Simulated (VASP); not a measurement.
Method: PW91 GGA, VASP's PBE PAW potentials (set 64) (plane waves; VASP).

VASP input:

**POSCAR**
```
BAs
1.0
  0.0000000000   2.3900000000   2.3900000000
  2.3900000000   0.0000000000   2.3900000000
  2.3900000000   2.3900000000   0.0000000000
B As
1 1
Cartesian
  0.0000000000   0.0000000000   0.0000000000
  1.1950000000   1.1950000000   1.1950000000
```

**KPOINTS**
```
K-points
0
gamma
9 9 9
0 0 0
```

### INCAR
```
SYSTEM = BAs
PREC = Accurate; ENCUT = 520; LREAL = F
LASPH = T
EDIFF = 1E-6; NELM = 100; ALGO = Normal
LMAXMIX = 4
ISMEAR = 0; SIGMA = 0.05
GGA = 91
IBRION = 2; NSW = 60; ISIF = 3
EDIFFG = -0.01
LWAVE = F; LCHARG = F
```

POTCAR, in this order: B As (PBE.64 set). Program: vasp_std.

The run wrote:

OUTCAR:
```
 ion  position               nearest neighbor table
   1  0.000  0.000  0.000-   2 2.07   2 2.07   2 2.07   2 2.07
   2  0.250  0.250  0.250-   1 2.07   1 2.07   1 2.07   1 2.07
  LATTYP: Found a face centered cubic cell.
 ALAT       =     4.7800000000
 Subroutine PRICEL returns:
 Original cell was already a primitive cell.
 Subroutine GETGRP returns: Found 24 space group operations
The static configuration has the point symmetry T_d .
The dynamic configuration has the point symmetry T_d .
 Subroutine INISYM returns: Found 24 space group operations
 Subroutine IBZKPT returns following result:
 Found     35 irreducible k-points:

 Following reciprocal coordinates:
            Coordinates               Weight
  0.000000  0.000000  0.000000      1.000000
  0.111111  0.000000  0.000000      8.000000
  0.222222  0.000000  0.000000      8.000000
  0.333333  0.000000  0.000000      8.000000
  0.444444  0.000000  0.000000      8.000000
  0.111111  0.111111  0.000000      6.000000
  0.222222  0.111111  0.000000     24.000000
  0.333333  0.111111  0.000000     24.000000
  0.444444  0.111111  0.000000     24.000000
 -0.444444  0.111111  0.000000     24.000000
 -0.333333  0.111111  0.000000     24.000000
 -0.222222  0.111111  0.000000     24.000000
 -0.111111  0.111111  0.000000     12.000000
  0.222222  0.222222  0.000000      6.000000
  0.333333  0.222222  0.000000     24.000000
  0.444444  0.222222  0.000000     24.000000
 -0.444444  0.222222  0.000000     24.000000
 -0.333333  0.222222  0.000000     24.000000
 -0.222222  0.222222  0.000000     12.000000
  0.333333  0.333333  0.000000      6.000000
  0.444444  0.333333  0.000000     24.000000
 -0.444444  0.333333  0.000000     24.000000
 -0.333333  0.333333  0.000000     12.000000
  0.444444  0.444444  0.000000      6.000000
 -0.444444  0.444444  0.000000     12.000000
  0.333333  0.222222  0.111111     24.000000
  0.444444  0.222222  0.111111     48.000000
 -0.444444  0.222222  0.111111     48.000000
  0.444444  0.333333  0.111111     24.000000
 -0.444444  0.333333  0.111111     48.000000
 -0.333333  0.333333  0.111111     48.000000
 -0.222222  0.333333  0.111111     24.000000
 -0.444444  0.444444  0.111111     24.000000
 -0.333333  0.444444  0.111111     24.000000
 -0.333333  0.444444  0.222222     24.000000
   k-points           NKPTS =     35   k-points in BZ     NKDIM =     35   number of bands    NBANDS=      8
   number of dos      NEDOS =    301   number of ions     NIONS =      2
   total plane-waves  NPLWV =  21952
   dimension x,y,z NGX =    28 NGY =   28 NGZ =   28
   dimension x,y,z NGXF=    56 NGYF=   56 NGZF=   56
   ions per type =               1   1
   PREC   = accura    normal or accurate (medium, high low for compatibility)
   ISTART =      0    job   : 0-new  1-cont  2-samecut
   ICHARG =      2    charge: 1-file 2-atom 10-const
   ISPIN  =      1    spin polarized calculation?
   LNONCOLLINEAR =      F non collinear calculations
   LSORBIT =      F    spin-orbit coupling
   INIWAV =      1    electr: 0-lowe 1-rand  2-diag
   ENCUT  =  520.0 eV  38.22 Ry    6.18 a.u.   6.28  6.28  6.28*2*pi/ulx,y,z
   NELM   =    100;   NELMIN=  2; NELMDL= -5     # of ELM steps
   EDIFF  = 0.1E-05   stopping-criterion for ELM
   LREAL  =      F    real-space projection
   NLSPLINE    = F    spline interpolate recip. space projectors
   LMAXMIX     =    4 max onsite mixed and CHGCAR
   VOSKOWN=      0    Vosko Wilk Nusair interpolation
   EDIFFG = -.1E-01   stopping-criterion for IOM
   NSW    =     60    number of steps for IOM
   NBLOCK =      1;   KBLOCK =     60    inner block; outer block
   IBRION =      2    ionic relax: 0-MD 1-quasi-New 2-CG
...
```

OSZICAR:
```
       N       E                     dE             d eps       ncg     rms          rms(c)
DAV:   1     0.145711606015E+02    0.14571E+02   -0.39843E+03   560   0.895E+02
DAV:   2    -0.116248345371E+02   -0.26196E+02   -0.25554E+02   848   0.108E+02
DAV:   3    -0.120649221062E+02   -0.44009E+00   -0.44009E+00   680   0.186E+01
DAV:   4    -0.120655256803E+02   -0.60357E-03   -0.60357E-03   792   0.777E-01
DAV:   5    -0.120655259122E+02   -0.23196E-06   -0.23195E-06   664   0.118E-02    0.496E+00
DAV:   6    -0.114880474895E+02    0.57748E+00   -0.18377E+00   576   0.698E+00    0.245E+00
DAV:   7    -0.114252424694E+02    0.62805E-01   -0.21167E-01   792   0.277E+00    0.946E-01
DAV:   8    -0.114173428375E+02    0.78996E-02   -0.23291E-02   624   0.104E+00    0.119E-01
DAV:   9    -0.114175948857E+02   -0.25205E-03   -0.56269E-04   680   0.194E-01    0.683E-02
DAV:  10    -0.114177269421E+02   -0.13206E-03   -0.22174E-04   600   0.108E-01    0.157E-02
DAV:  11    -0.114177325598E+02   -0.56177E-05   -0.73484E-06   840   0.234E-02    0.146E-02
DAV:  12    -0.114177320694E+02    0.49034E-06   -0.20204E-06   512   0.903E-03
   1 F= -.11417732E+02 E0= -.11417732E+02  d E =-.114177E+02
       N       E                     dE             d eps       ncg     rms          rms(c)
DAV:   1    -0.114373748755E+02   -0.19642E-01   -0.50193E-01   664   0.531E+00    0.673E-01
DAV:   2    -0.114253598871E+02    0.12015E-01   -0.21056E-02   568   0.891E-01    0.327E-01
DAV:   3    -0.114216704165E+02    0.36895E-02   -0.79004E-03   632   0.502E-01    0.107E-01
DAV:   4    -0.114213733701E+02    0.29705E-03   -0.54274E-04   680   0.151E-01    0.606E-02
DAV:   5    -0.114213575474E+02    0.15823E-04   -0.35510E-05   664   0.397E-02    0.323E-02
DAV:   6    -0.114213572335E+02    0.31392E-06   -0.28203E-06   576   0.115E-02
   2 F= -.11421357E+02 E0= -.11421357E+02  d E =-.362516E-02
       N       E                     dE             d eps       ncg     rms          rms(c)
DAV:   1    -0.114273116133E+02   -0.59541E-02   -0.86546E-02   656   0.224E+00    0.284E-01
DAV:   2    -0.114252864309E+02    0.20252E-02   -0.34313E-03   576   0.361E-01    0.137E-01
DAV:   3    -0.114246616110E+02    0.62482E-03   -0.13578E-03   648   0.207E-01    0.482E-02
DAV:   4    -0.114246179267E+02    0.43684E-04   -0.85342E-05   688   0.606E-02    0.271E-02
DAV:   5    -0.114246161946E+02    0.17321E-05   -0.60440E-06   664   0.166E-02    0.137E-02
DAV:   6    -0.114246161740E+02    0.20626E-07   -0.40519E-07   288   0.450E-03
   3 F= -.11424616E+02 E0= -.11424616E+02  d E =-.688410E-02
```

### OUTCAR
```
------------------------ aborting loop because EDIFF is reached ----------------------------------------
  FORCE on cell =-STRESS in cart. coord.  units (eV):
  Direction    XX          YY          ZZ          XY          YZ          ZX
  --------------------------------------------------------------------------------------
  Total        0.0008821      0.0008821      0.0008821     -0.0000000      0.0000000     -0.0000000
  in kB        0.0505214      0.0505214      0.0505214     -0.0000000      0.0000000     -0.0000000
  external PRESSURE =       0.0505214 kB  Pullay stress =       0.0000000 kB
  volume of cell :       27.97
      direct lattice vectors                 reciprocal lattice vectors
     0.000000000  2.409416343  2.409416343    -0.207519137  0.207519137  0.207519137
     2.409416343  0.000000000  2.409416343     0.207519137 -0.207519137  0.207519137
     2.409416343  2.409416343 -0.000000000     0.207519137  0.207519137 -0.207519137
  FREE ENERGIE OF THE ION-ELECTRON SYSTEM (eV)
  ---------------------------------------------------
  free  energy   TOTEN  =       -11.4246161740 eV

  energy  without entropy=      -11.4246161740  energy(sigma->0) =      -11.42461617

 reached required accuracy - stopping structural energy minimisation
```
(Selected blocks of OUTCAR.)

### CONTCAR
```
BAs
   1.00000000000000
     0.0000000000000000    2.4094163432505193    2.4094163432505193
     2.4094163432505193    0.0000000000000000    2.4094163432505193
     2.4094163432505193    2.4094163432505193   -0.0000000000000000
  B               As
     1     1
Direct
     0.0000000000000000    0.0000000000000000    0.0000000000000000
     0.2500000000000000    0.2500000000000000    0.2500000000000000
```

Energy and stress use the plane-wave basis of the starting cell.

The compound is BAs in the zinc blende structure. This run relaxes it. Symmetry was kept, so distortions that lower it aren't found.
